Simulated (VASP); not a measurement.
Data:

```
GeSi
1.0
    4.22042     0.00000     0.00000
   -2.11021     3.65499     0.00000
    0.00000     0.00000    16.00000
Ge Si
1 1
Direct
  0.66667   0.33333   0.50000
  0.33333   0.66667   0.50000
```

Level of theory: r2SCAN meta-GGA, VASP's PBE PAW potentials (set 64) (plane waves; VASP 6.6.1). Run with 400 eV cut-off, 9×9×1 Γ-centred mesh, first-order Methfessel-Paxton smearing of 0.10 eV, potentials Ge_d Si.

The cell holds a wide vacuum, so values per volume refer to the whole cell.

**Question.** The ions and cell shape at fixed volume are relaxed, with the symmetry of the flat sheet kept. What does this cell relax into?

**Answer.** 
```
GeSi
1.0
    3.93973     0.00000     0.00000
   -1.96987     3.41191     0.00000
    0.00000     0.00000    18.36107
Ge Si
1 1
Cartesian
  1.96987   1.13730   9.18054
  0.00000   2.27461   9.18054
```

**Question.** How much energy does the relaxation gain?

**Answer.** The energy (σ→0) changes by -179.0 meV/atom, in 6 ionic steps.

The cell is a hypothetical flat sheet with vacuum, built from a generated structure. Symmetry keeps it flat, so it can't buckle as silicene and germanene do, and the result isn't the sheet's ground state. The cell grows along c only because its volume is fixed while the sheet shrinks in the plane: that is added vacuum, not a property of the sheet.
